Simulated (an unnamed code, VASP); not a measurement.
# Ga27HN27 (start site: H_i (antibonding, by N)) in two plane-wave programs

Aim: how closely do two programs agree when they are given the same cell, functional and k mesh? Of the first pair: The structure shown is the start of the unnamed-code relaxation below; VASP solves that cell, so the two are compared at the walk's first step.

Method: plane waves, with VASP 6.6.1 beside it; r2SCAN, in the unnamed code.

### Step 1. The starting structure

The cell holds 55 atoms: 27 Ga, 27 N and 1 H. Cell: a = 9.542 Å, b = 9.542 Å, c = 9.542 Å, α = 60.0°, β = 60.0°, γ = 60.0°. It derives from GaN (GaN (F-43m)). Nearest the centre at fractional (0.461, 0.284, 0.461): H55 at 0.05 Å, N41 at 1.04 Å, Ga15 at 1.85 Å, Ga14 at 1.88 Å, Ga23 at 1.92 Å, N39 at 2.38 Å, N38 at 2.41 Å, N47 at 2.43 Å. The cell carries charge −1.

Coordinates:

```xyz
55
Lattice="0.0000 6.7472 6.7472 6.7472 0.0000 6.7472 6.7472 6.7472 0.0000" Properties=species:S:1:pos:R:3 pbc="T T T"
Ga    0.0376    6.7145    6.7432
Ga    2.2864    2.2820    0.0047
Ga    4.5346    4.5287    0.0152
Ga    2.2330    6.7665    8.9530
Ga    4.4569    2.2391    2.2225
Ga    6.7366   11.2005    9.0158
Ga   11.2248    6.7321    4.5411
Ga    6.7905    9.0176   11.2580
Ga    8.9940    4.5443    4.4790
Ga    6.7412    2.2949    9.0153
Ga    2.2733    4.4762    2.2869
Ga   11.2672    6.7911    8.9865
Ga    2.2844    2.2750    4.5222
Ga    4.4666    4.4921    4.5365
Ga    6.7051    6.7738    4.4937
Ga   11.2043    8.9686    6.7396
Ga    6.7962    4.4897    6.7416
Ga    9.0403    6.7458    6.7708
Ga    6.7475   11.2301    4.5457
Ga    8.9477    6.7397   11.2546
Ga    4.5356    8.9839    4.5288
Ga    9.0040   11.1960    6.7437
Ga    4.4951    6.7659    6.7935
Ga    6.7544    9.0440    6.7342
Ga   11.1953   11.2474    8.9963
Ga    6.7885    6.7754    8.9956
Ga    9.0279    8.9802    9.0315
N     1.1475    1.0942    1.0921
N     3.3749    3.3867    1.1728
N     5.6570    5.6304    1.0891
N     3.3901    1.0781    3.3649
N     5.6541    3.3743    3.4125
N     7.8507    5.6559    3.3428
N     5.5835    1.1106    5.5949
N     7.8289    3.3901    5.6029
N    10.0963    5.5817    5.6376
N     1.1004    3.3402    3.4020
N     3.3683    5.5829    3.4035
N     5.6388    7.8247    3.3793
N     3.3990    3.3843    5.5809
N     5.6475    5.6015    5.5848
N     7.8470    7.8560    5.5821
N     5.6500    3.3755    7.9135
N     7.9037    5.5872    7.8570
N    10.1439    7.9074    7.8980
N     1.0988    5.5840    5.6041
N     3.3708    7.8727    5.6726
N     5.5989   10.0833    5.5996
N     3.3975    5.6058    7.9122
N     5.6256    7.8371    7.8358
N     7.8857   10.0991    7.8289
N     5.5935    5.6106   10.0820
N     7.9133    7.8570   10.0973
N    10.1372   10.1197   10.1680
H     5.0262    6.1934    4.9841
```

### Step 2. The unnamed code: relaxation, r2SCAN

The unnamed code runs on its default PAW (the set named soft_2) files.

The two programs are compared at the cell with which this relaxation starts, whose forces are those of its first step.

input.yaml

```yaml
crystal:
  lattice:
    - [0.0, 6.7471812, 6.7471812]
    - [6.7471812, 0.0, 6.7471812]
    - [6.7471812, 6.7471812, 0.0]
  atoms:
    - { symbol: Ga, position: [0.0, 0.0, 0.0] }
    - { symbol: "N", position: [0.08333333, 0.08333333, 0.08333333] }
    - { symbol: Ga, position: [0.0, 0.0, 0.33333333] }
    - { symbol: "N", position: [0.08333333, 0.08333333, 0.41666667] }
    - { symbol: Ga, position: [0.0, 0.0, 0.66666667] }
    - { symbol: "N", position: [0.08333333, 0.08333333, 0.75] }
    - { symbol: Ga, position: [0.0, 0.33333333, 0.0] }
    - { symbol: "N", position: [0.08333333, 0.41666667, 0.08333333] }
    - { symbol: Ga, position: [0.0, 0.33333333, 0.33333333] }
    - { symbol: "N", position: [0.08333333, 0.41666667, 0.41666667] }
    - { symbol: Ga, position: [0.0, 0.33333333, 0.66666667] }
    - { symbol: "N", position: [0.08333333, 0.41666667, 0.75] }
    - { symbol: Ga, position: [0.0, 0.66666667, 0.0] }
    - { symbol: "N", position: [0.08333333, 0.75, 0.08333333] }
    - { symbol: Ga, position: [0.0, 0.66666667, 0.33333333] }
    - { symbol: "N", position: [0.08333333, 0.75, 0.41666667] }
    - { symbol: Ga, position: [0.0, 0.66666667, 0.66666667] }
    - { symbol: "N", position: [0.08333333, 0.75, 0.75] }
    - { symbol: Ga, position: [0.33333333, 0.0, 0.0] }
    - { symbol: "N", position: [0.41666667, 0.08333333, 0.08333333] }
    - { symbol: Ga, position: [0.33333333, 0.0, 0.33333333] }
    - { symbol: "N", position: [0.41666667, 0.08333333, 0.41666667] }
    - { symbol: Ga, position: [0.33333333, 0.0, 0.66666667] }
    - { symbol: "N", position: [0.41666667, 0.08333333, 0.75] }
    - { symbol: Ga, position: [0.33333333, 0.33333333, 0.0] }
    - { symbol: "N", position: [0.41666667, 0.41666667, 0.08333333] }
    - { symbol: Ga, position: [0.33333333, 0.33333333, 0.33333333] }
    - { symbol: "N", position: [0.41666667, 0.41666667, 0.41666667] }
    - { symbol: Ga, position: [0.33333333, 0.33333333, 0.66666667] }
    - { symbol: "N", position: [0.41666667, 0.41666667, 0.75] }
    - { symbol: Ga, position: [0.33333333, 0.66666667, 0.0] }
    - { symbol: "N", position: [0.41666667, 0.75, 0.08333333] }
    - { symbol: Ga, position: [0.33333333, 0.66666667, 0.33333333] }
    - { symbol: "N", position: [0.41666667, 0.75, 0.41666667] }
    - { symbol: Ga, position: [0.33333333, 0.66666667, 0.66666667] }
    - { symbol: "N", position: [0.41666667, 0.75, 0.75] }
    - { symbol: Ga, position: [0.66666667, 0.0, 0.0] }
    - { symbol: "N", position: [0.75, 0.08333333, 0.08333333] }
    - { symbol: Ga, position: [0.66666667, 0.0, 0.33333333] }
    - { symbol: "N", position: [0.75, 0.08333333, 0.41666667] }
    - { symbol: Ga, position: [0.66666667, 0.0, 0.66666667] }
    - { symbol: "N", position: [0.75, 0.08333333, 0.75] }
    - { symbol: Ga, position: [0.66666667, 0.33333333, 0.0] }
    - { symbol: "N", position: [0.75, 0.41666667, 0.08333333] }
    - { symbol: Ga, position: [0.66666667, 0.33333333, 0.33333333] }
    - { symbol: "N", position: [0.75, 0.41666667, 0.41666667] }
    - { symbol: Ga, position: [0.66666667, 0.33333333, 0.66666667] }
    - { symbol: "N", position: [0.75, 0.41666667, 0.75] }
    - { symbol: Ga, position: [0.66666667, 0.66666667, 0.0] }
    - { symbol: "N", position: [0.75, 0.75, 0.08333333] }
    - { symbol: Ga, position: [0.66666667, 0.66666667, 0.33333333] }
    - { symbol: "N", position: [0.75, 0.75, 0.41666667] }
    - { symbol: Ga, position: [0.66666667, 0.66666667, 0.66666667] }
    - { symbol: "N", position: [0.75, 0.75, 0.75] }
    - { symbol: H, position: [0.460735, 0.284462, 0.460735] }
  host:
    repeats: [3, 3, 3]
    atoms:
      - { symbol: Ga, position: [0.0, 0.0, 0.0] }
      - { symbol: "N", position: [0.25, 0.25, 0.25] }
total_charge: -1
basis:
  ecutwfc: 500
  xc_grid: 2
hamiltonian:
  xc: r2scan
kpoints:
  mp_grid: { grid: [2, 2, 2], shift: [0.5, 0.5, 0.5] }
scf:
  occupations: { method: fixed }
  max_iter: 80
output:
  forces: true
  charged_corrections:
    epsilon: 6.01
    static_epsilon: 10.56
    defect_position: [0.460735, 0.284462, 0.460735]
relax:
  f_tol: 0.02
  max_steps: 80
  random_displacement: { amplitude: 0.05, seed: 86 }
checkpoint:
  write: "../qm1.relax.run"
  compress: false
  write_wavefunctions: true
  write_every: 100000
```

On the command line:

```sh
> dft run input.yaml --threads 4 --pin off --max-ram 7536MiB --backend cpu --events-out ev --progress --plain --runs-dir out
```

Numbers of over 12 decimals in the logs are rounded to 6 here.

Output:

```text
Engine: dft, aarch64-unknown-linux-gnu
Pseudopotentials: kind: paw
Pseudopotential: Ga, paw, valence charge 13, recommended cutoff 500 eV (meta_gga), Ga.paw
Pseudopotential: N, paw, valence charge 5, recommended cutoff 500 eV (meta_gga), N.paw
Pseudopotential: H, paw, valence charge 1, recommended cutoff 500 eV (meta_gga), H.paw
Functional definition: r2SCAN
  parameter k0 = 0.174
  parameter k1 = 0.065
  parameter a1 = 4.9479
  exchange = r2scan_x(k0 = k0, k1 = k1, a1 = a1)
  correlation = r2scan_c
Crystal: 55 atoms, lattice volume = 614.323 Å³
Basis set: ecut = 500 eV, 15593 PW (Γ), exchange–correlation on 144×144×144 points (8 copies of the dense FFT grid, shifted against one another)
Bands: 299, of which v1, the nominal top of the filled ones, is band 244 counted from 1 (243 counted from 0)
Symmetry: 1 space group operations
k-points: 4 of 8 (time reversal used)
Non-local potential: Ga, projectors of the file, l = 0: 2, l = 1: 2, l = 2: 3, l = 3: 1
Non-local potential: N, projectors of the file, l = 0: 2, l = 1: 2, l = 2: 1
Non-local potential: H, projectors of the file, l = 0: 2, l = 1: 1
PAW form: soft (Blöchl's): semilocal exchange-correlation on the pseudo side does not see the compensation charge
PAW frozen core: Ga, regenerated for the run's functional (the file was generated under x = pbe(κ = 0.804, μ = 0.219515), c = pbe(β = 0.066725))
PAW frozen core: N, regenerated for the run's functional (the file was generated under x = pbe(κ = 0.804, μ = 0.219515), c = pbe(β = 0.066725))
PAW one-centre angular grid: Ga, 590 points (default); XC on 160 Gauss nodes
PAW one-centre angular grid: N, 302 points (default); XC on 160 Gauss nodes
PAW one-centre angular grid: H, 302 points (default); XC on 160 Gauss nodes
Initial density: superposition of atomic densities (neutral atoms scaled as one to the charged cell's electrons: chi_scale 0, normalization atom), corrected by the library's trained network
Initial wavefunctions: pseudopotential atomic-orbital guess
Functional: x = r2scan, c = r2scan; τ floored in thin density (d = 2e-4 eV/Å³)
SCF iter   1: F=—  HF=-112758.632077 eV  |F-HF|=—  |Δ(HF+E_count)|=         —  Δρ=5.74e-3  dr2=1.46e-1  dr2_τ=2.69e0  ethr=1.77e-3  ⟨swp⟩=4.2  Hψ=4119  notcnv=0  defer=211
preconditioner: auto → Resta (q_TF=auto, 2.626 Å⁻¹)  ε∞=4.6  [insulator: Δε(μ)=0.352 eV  Ē_g=17.468 eV  n_scr=168 (ndim 8)  ℏωp=33.1 eV  f_vac=0.001  ε∞_Penn≈4.6]
SCF iter   2: F=—  HF=-112759.611422 eV  |F-HF|=—  |Δ(HF+E_count)|=   9.79e-1  Δρ=4.63e-3  dr2=1.23e-1  dr2_τ=2.86e-3  ethr=2.99e-5  ⟨swp⟩=3.0  Hψ=2298  notcnv=0  defer=212
SCF iter   3: F=—  HF=-112759.624141 eV  |F-HF|=—  |Δ(HF+E_count)|=   1.27e-2  Δρ=2.64e-3  dr2=2.26e-2  dr2_τ=1.14e-3  ethr=2.52e-5  ⟨swp⟩=2.0  Hψ=1838  notcnv=0  defer=212
SCF iter   4: F=—  HF=-112759.637079 eV  |F-HF|=—  |Δ(HF+E_count)|=   1.29e-2  Δρ=4.70e-4  dr2=6.85e-4  dr2_τ=1.76e-4  ethr=4.64e-6  ⟨swp⟩=2.0  Hψ=1984  notcnv=0  defer=212
SCF iter   5: F=—  HF=-112759.637160 eV  |F-HF|=—  |Δ(HF+E_count)|=   8.09e-5  Δρ=1.73e-4  dr2=1.75e-4  dr2_τ=2.36e-5  ethr=1.40e-7  ⟨swp⟩=2.0  Hψ=2172  notcnv=0  defer=212
SCF iter   6: F=—  HF=-112759.637157 eV  |F-HF|=—  |Δ(HF+E_count)|=   3.47e-6  Δρ=6.73e-5  dr2=3.32e-5  dr2_τ=4.00e-6  ethr=3.59e-8  ⟨swp⟩=2.0  Hψ=1976  notcnv=0  defer=212
SCF iter   7: F=-112759.637154 eV  HF=-112759.637154 eV  |F-HF|=1.48e-7  |Δ(HF+E_count)|=   2.27e-6  Δρ=1.56e-5  dr2=1.85e-6  dr2_τ=6.18e-8  ethr=2.05e-9  ⟨swp⟩=4.0  Hψ=4032  notcnv=0
SCF 1 converged in 7 iterations: F = -112759.637154 eV  dr2 = 1.85e-6
  greatest PAW one-centre occupation: 0.995 electrons in one spin orbital (limit 2), on the Ga atom at site 26 (counted from 0), in its partial waves of l = 2
relax step   1: F+E_penalty+E_count = -112759.63715423 eV  Δ(F+E_penalty+E_count) = +0.000e0 eV  max|allowed force component| = 3.515e0 eV/Å  Δτ_max = 0.0000 Å  (7 SCF iters, dr2 threshold 1.00e-5 eV, accepted)
Initial density: handed on by an earlier stage of this run
Initial wavefunctions: those handed on with the density
iter 1 solved again at ethr=5.10e-5 eV; its pass at ethr=3.10e-3 eV (dr2=2.49e-1 eV) is discarded
SCF iter   1: F=—  HF=-112760.770545 eV  |F-HF|=—  |Δ(HF+E_count)|=         —  Δρ=9.79e-3  dr2=2.52e-1  dr2_τ=1.06e0  ethr=5.10e-5  ⟨swp⟩=1.0  Hψ=4226  notcnv=0  defer=210
preconditioner: auto → Resta (q_TF=auto, 2.626 Å⁻¹)  ε∞=4.6  [insulator: Δε(μ)=0.280 eV  Ē_g=17.551 eV  n_scr=168 (ndim 8)  ℏωp=33.1 eV  f_vac=0.001  ε∞_Penn≈4.6]
SCF iter   2: F=—  HF=-112761.108294 eV  |F-HF|=—  |Δ(HF+E_count)|=   3.38e-1  Δρ=5.19e-3  dr2=6.62e-2  dr2_τ=1.38e-3  ethr=5.10e-5  ⟨swp⟩=3.0  Hψ=1991  notcnv=0  defer=212
SCF iter   3: F=—  HF=-112761.110741 eV  |F-HF|=—  |Δ(HF+E_count)|=   2.45e-3  Δρ=1.02e-3  dr2=7.03e-3  dr2_τ=8.01e-4  ethr=1.36e-5  ⟨swp⟩=2.2  Hψ=2181  notcnv=0  defer=212
[...]
k-point 3: bands = [... 240 lower, 8.9850, 9.1579, 9.1997, 12.2414, 13.3641, 13.5667, 13.9451, 14.3238, ... 51 higher]
--- Relaxed structure (14 steps of the walk, 13 accepted, 0 SCFs on fresh bases) ---
  F+E_penalty+E_count = -112762.09582387 eV   max|allowed force component| = 7.838e-3 eV/Å
  atoms:
    - { symbol: Ga, position: [-0.0013783, 0.00514946, -0.00108805] }
    - { symbol: N, position: [0.080684, 0.090636, 0.080979] }
    - { symbol: Ga, position: [0.000500138, 0.00416661, 0.330959] }
    - { symbol: N, position: [0.080645, 0.090671, 0.414247] }
    - { symbol: Ga, position: [-0.00137175, 0.00514038, 0.663875] }
    - { symbol: N, position: [0.081334, 0.087871, 0.748664] }
    - { symbol: Ga, position: [-0.00234891, 0.339383, -0.00201677] }
    - { symbol: N, position: [0.080943, 0.423079, 0.081225] }
    - { symbol: Ga, position: [-0.00243064, 0.339411, 0.331496] }
    - { symbol: N, position: [0.080149, 0.422342, 0.415315] }
    - { symbol: Ga, position: [-0.00134335, 0.337722, 0.665044] }
    - { symbol: N, position: [0.080143, 0.422303, 0.748656] }
    - { symbol: Ga, position: [-0.00245358, 0.673386, -0.00218615] }
    - { symbol: N, position: [0.081320, 0.755404, 0.081601] }
    - { symbol: Ga, position: [5.1825962508134094e-5, 0.673007, 0.332148] }
    - { symbol: N, position: [0.077010, 0.760492, 0.414529] }
    - { symbol: Ga, position: [5.009106961934018e-5, 0.672991, 0.661367] }
    - { symbol: N, position: [0.081329, 0.755395, 0.748216] }
    - { symbol: Ga, position: [0.330664, 0.00412523, 0.000856848] }
    - { symbol: N, position: [0.413960, 0.090678, 0.080932] }
    - { symbol: Ga, position: [0.330622, 0.00427129, 0.330897] }
    - { symbol: N, position: [0.414021, 0.081902, 0.414314] }
    - { symbol: Ga, position: [0.331612, 0.00119125, 0.666918] }
    - { symbol: N, position: [0.413935, 0.081994, 0.756420] }
    - { symbol: Ga, position: [0.331222, 0.339425, -0.00213433] }
    - { symbol: N, position: [0.415039, 0.422341, 0.080454] }
    - { symbol: Ga, position: [0.328197, 0.337608, 0.328507] }
    - { symbol: N, position: [0.449890, 0.315315, 0.450515] }
    - { symbol: Ga, position: [0.328256, 0.337774, 0.671928] }
    - { symbol: N, position: [0.415081, 0.422396, 0.748560] }
    - { symbol: Ga, position: [0.331856, 0.673011, 0.000292542] }
    - { symbol: N, position: [0.414361, 0.760489, 0.077136] }
    - { symbol: Ga, position: [0.336205, 0.658358, 0.336205] }
    - { symbol: N, position: [0.414335, 0.760777, 0.414550] }
    - { symbol: Ga, position: [0.331868, 0.673065, 0.661350] }
    - { symbol: N, position: [0.415085, 0.751944, 0.749766] }
    - { symbol: Ga, position: [0.663592, 0.00515096, -0.00108938] }
    - { symbol: N, position: [0.748377, 0.087894, 0.081616] }
    - { symbol: Ga, position: [0.666635, 0.00124666, 0.331885] }
    - { symbol: N, position: [0.756061, 0.082174, 0.414173] }
    - { symbol: Ga, position: [0.666587, 0.00127282, 0.666825] }
    - { symbol: N, position: [0.748392, 0.087901, 0.748664] }
    - { symbol: Ga, position: [0.664769, 0.337733, -0.00107624] }
    - { symbol: N, position: [0.748330, 0.422320, 0.080461] }
    - { symbol: Ga, position: [0.671208, 0.338089, 0.328615] }
    - { symbol: N, position: [0.748260, 0.422415, 0.415350] }
    - { symbol: Ga, position: [0.664788, 0.337754, 0.665063] }
    - { symbol: N, position: [0.748502, 0.420460, 0.748778] }
    - { symbol: Ga, position: [0.661202, 0.673014, 0.000204338] }
    - { symbol: N, position: [0.747962, 0.755393, 0.081598] }
    - { symbol: Ga, position: [0.661134, 0.673086, 0.332149] }
    - { symbol: N, position: [0.749518, 0.751998, 0.415358] }
    - { symbol: Ga, position: [0.665005, 0.671040, 0.665272] }
    - { symbol: N, position: [0.749528, 0.751987, 0.749698] }
    - { symbol: H, position: [0.493005, 0.185777, 0.493608] }
```

Run time: 12 min. Hardware: 4 threads of Arm Neoverse V1, shared host; peak memory 5.2 GiB.

(Part 1 of 2 ends here.)

[Lines on the potential files, build, host, timing and source positions are cut from VASP's logs without a mark.]

[Logs are printed without paths, hosts, clocks, repeated set-up lines and the standing remarks that a program may print on its own settings, such as how far it seeks lower states.]

[Hosts, paths, dates, database ids (printed as entryN), source tags and the programs' standing remarks are cut or masked in the printed files.]

[VASP runs that did not converge can be left out without a line of their own.]
